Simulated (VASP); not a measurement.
All values below come from LDA (Ceperley-Alder, Perdew-Zunger), VASP's LDA PAW potentials (set 64) (plane waves; VASP 6.6.1).

Input for VASP

### POSCAR
```
BaF2
1
    0.0000000000     2.7516786985     2.7516786985
    2.7516786985    -0.0000000000     2.7516786985
    2.7516786985     2.7516786985     0.0000000000
Ba F
1 2
Direct
  1.0000000000   0.0000000000   1.0000000000
  0.2500000000   0.2500000000   0.2500000000
  0.7500000000   0.7500000000   0.7500000000
```

INCAR:
```
SYSTEM = BaF2
PREC = Accurate; ENCUT = 620; LREAL = .FALSE.
LASPH = .TRUE.
EDIFF = 1E-6; NELM = 100; ALGO = Normal
LMAXMIX = 4
ISMEAR = 0; SIGMA = 0.05
IBRION = 2; NSW = 40; ISIF = 3
EDIFFG = -0.02; PSTRESS = 450
LWAVE = .FALSE.; LCHARG = .FALSE.
```

### KPOINTS
```
Automatic mesh
0
Gamma
7 7 7
0 0 0
```

POTCAR, in this order: Ba_sv F (LDA.64 set). Program: vasp_std.

Estimate the energy per atom (σ→0), without the PV term.

```yaml
energy per atom (σ→0): -5.685 eV/atom
```

OSZICAR:
```
...
DAV:   6    -0.171204876403E+02    0.17390E+01   -0.81379E+00   648   0.282E+01    0.941E+00
DAV:   7    -0.170840203984E+02    0.36467E-01   -0.40154E-01   776   0.583E+00    0.495E+00
DAV:   8    -0.170562288291E+02    0.27792E-01   -0.60616E-02   824   0.271E+00    0.443E-01
DAV:   9    -0.170546595249E+02    0.15693E-02   -0.20042E-02   696   0.124E+00    0.114E-01
DAV:  10    -0.170550069167E+02   -0.34739E-03   -0.17204E-03   664   0.386E-01    0.783E-02
DAV:  11    -0.170549946897E+02    0.12227E-04   -0.13262E-04   872   0.119E-01    0.221E-02
DAV:  12    -0.170549955558E+02   -0.86609E-06   -0.55437E-06   672   0.204E-02
   1 F= -.53512440E+01 E0= -.53512440E+01  d E =-.535124E+01
```

The compound is BaF2 in the fluorite structure. It was relaxed first under an external pressure of 45 GPa. At such a pressure real BaF2 has turned to denser phases, so fluorite is hypothetical here and kept by symmetry. F and E0 in the last line of OSZICAR include the PV term; the energy per atom doesn't.
